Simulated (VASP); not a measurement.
Output of a VASP run:

**OSZICAR**
```
       N       E                     dE             d eps       ncg     rms          rms(c)
DAV:   1     0.922603078927E+02    0.92260E+02   -0.91119E+03  2504   0.134E+03
DAV:   2    -0.513314439173E+02   -0.14359E+03   -0.13611E+03  2944   0.365E+02
DAV:   3    -0.640100047598E+02   -0.12679E+02   -0.12098E+02  4432   0.839E+01
DAV:   4    -0.645737690690E+02   -0.56376E+00   -0.50597E+00  2780   0.142E+01
DAV:   5    -0.646010645741E+02   -0.27296E-01   -0.27149E-01  3344   0.237E+00    0.578E+01
DAV:   6    -0.189928813304E+02    0.45608E+02   -0.29901E+02  2924   0.947E+01    0.265E+01
DAV:   7    -0.269618378999E+02   -0.79690E+01   -0.23111E+01  3188   0.419E+01    0.186E+01
DAV:   8    -0.230219201801E+02    0.39399E+01   -0.11496E+01  3688   0.346E+01    0.111E+01
DAV:   9    -0.222784939125E+02    0.74343E+00   -0.77568E+00  4172   0.200E+01    0.743E+00
DAV:  10    -0.185261147637E+02    0.37524E+01   -0.10273E+01  4364   0.284E+01    0.424E+00
DAV:  11    -0.218923572547E+02   -0.33662E+01   -0.25095E+00  2620   0.217E+01    0.311E+00
DAV:  12    -0.225738271533E+02   -0.68147E+00   -0.12098E+00  3320   0.761E+00    0.412E+00
DAV:  13    -0.225987335935E+02   -0.24906E-01   -0.44159E-02  3304   0.193E+00    0.375E+00
DAV:  14    -0.225401503461E+02    0.58583E-01   -0.29593E-01  3932   0.555E+00    0.167E+00
DAV:  15    -0.226312313297E+02   -0.91081E-01   -0.67466E-02  3792   0.373E+00    0.333E+00
DAV:  16    -0.225819515413E+02    0.49280E-01   -0.10574E-02  2700   0.138E+00    0.283E+00
DAV:  17    -0.225150676307E+02    0.66884E-01   -0.42648E-02  3208   0.155E+00    0.163E+00
DAV:  18    -0.225091842379E+02    0.58834E-02   -0.23598E-02  2504   0.240E+00    0.866E-01
DAV:  19    -0.224964373044E+02    0.12747E-01   -0.21008E-02  4036   0.929E-01    0.514E-01
DAV:  20    -0.224967917454E+02   -0.35444E-03   -0.88086E-04  2628   0.458E-01    0.279E-01
DAV:  21    -0.224966619589E+02    0.12979E-03   -0.13965E-04  3028   0.144E-01    0.180E-01
DAV:  22    -0.224965969620E+02    0.64997E-04   -0.16515E-04  2956   0.164E-01    0.133E-01
DAV:  23    -0.224965639344E+02    0.33028E-04   -0.89770E-05  3868   0.996E-02    0.734E-02
DAV:  24    -0.224965373658E+02    0.26569E-04   -0.42008E-05  2944   0.633E-02    0.328E-02
DAV:  25    -0.224965355397E+02    0.18261E-05   -0.21815E-05  2992   0.569E-02    0.129E-02
DAV:  26    -0.224965255878E+02    0.99518E-05   -0.14805E-06  3504   0.153E-02    0.107E-02
DAV:  27    -0.224965274672E+02   -0.18793E-05   -0.11146E-06  3416   0.121E-02    0.124E-02
DAV:  28    -0.224965257670E+02    0.17001E-05   -0.26886E-07  2792   0.596E-03    0.105E-02
DAV:  29    -0.224965262127E+02   -0.44565E-06   -0.66387E-08  1292   0.336E-03    0.747E-03
DAV:  30    -0.224965249239E+02    0.12888E-05   -0.53035E-07  3032   0.668E-03    0.244E-03
DAV:  31    -0.224965256524E+02   -0.72852E-06   -0.38264E-08  1264   0.308E-03    0.104E-03
DAV:  32    -0.224965253966E+02    0.25583E-06   -0.13767E-08  1264   0.102E-03    0.314E-04
DAV:  33    -0.224965255125E+02   -0.11589E-06   -0.45670E-09  1268   0.814E-04    0.236E-04
DAV:  34    -0.224965255028E+02    0.96957E-08   -0.18517E-09  1268   0.462E-04
   1 F= -.22496526E+02 E0= -.22496249E+02  d E =-.830059E-03
```

### OUTCAR
```
------------------------ aborting loop because EDIFF is reached ----------------------------------------
  FORCE on cell =-STRESS in cart. coord.  units (eV):
  Direction    XX          YY          ZZ          XY          YZ          ZX
  --------------------------------------------------------------------------------------
  Total        1.2624649      1.2624649      1.2624649      0.0000000      0.0000000     -0.0000000
  in kB       87.1473832     87.1473832     87.1473832      0.0000000      0.0000000     -0.0000000
  external PRESSURE =      87.1473832 kB  Pullay stress =       0.0000000 kB
  volume of cell :       23.21
      direct lattice vectors                 reciprocal lattice vectors
     0.000000000  2.264028307  2.264028307    -0.220845295  0.220845295  0.220845295
     2.264028307  0.000000000  2.264028307     0.220845295 -0.220845295  0.220845295
     2.264028307  2.264028307  0.000000000     0.220845295  0.220845295 -0.220845295
 POSITION                                       TOTAL-FORCE (eV/Angst)
 -----------------------------------------------------------------------------------
      0.00000      0.00000      0.00000         0.000000      0.000000      0.000000
      2.26403      2.26403      2.26403        -0.000000     -0.000000     -0.000000
 -----------------------------------------------------------------------------------
    total drift:                                0.000000     -0.000000     -0.000000
  FREE ENERGIE OF THE ION-ELECTRON SYSTEM (eV)
  ---------------------------------------------------
  free  energy   TOTEN  =       -22.4965255028 eV

  energy  without entropy=      -22.4956954440  energy(sigma->0) =      -22.49624882
```
(Selected blocks of OUTCAR.)

POSCAR:
```
ZrN
1
    0.0000000000     2.2640283068     2.2640283068
    2.2640283068     0.0000000000     2.2640283068
    2.2640283068     2.2640283068     0.0000000000
Zr N
1 1
Direct
  0.0000000000   0.0000000000   0.0000000000
  0.5000000000   0.5000000000   0.5000000000
```

Question: Reconstruct the remaining input files.

Answer: One answer among several that fit: the input of the run itself, MS2 meta-GGA, plane waves, VASP's PBE PAW potentials (set 64).

File KPOINTS:
```
Automatic mesh
0
Gamma
14 14 14
0 0 0
```

INCAR:
```
SYSTEM = ZrN
PREC = Accurate; ENCUT = 520; LREAL = F
LASPH = T
EDIFF = 1E-7; NELM = 100; ALGO = Normal
LMAXMIX = 4; LMIXTAU = T
ISMEAR = 1; SIGMA = 0.1
METAGGA = MS2
ISIF = 2
LWAVE = F; LCHARG = F
```

POTCAR, in this order: Zr_sv N (PBE.64 set). Program: vasp_std.

The compound is ZrN in the rock salt structure. This cell is one point of a volume scan, at 0.97 of the reference volume. The electron count is odd and the run is not spin-polarised, which forces a metal.
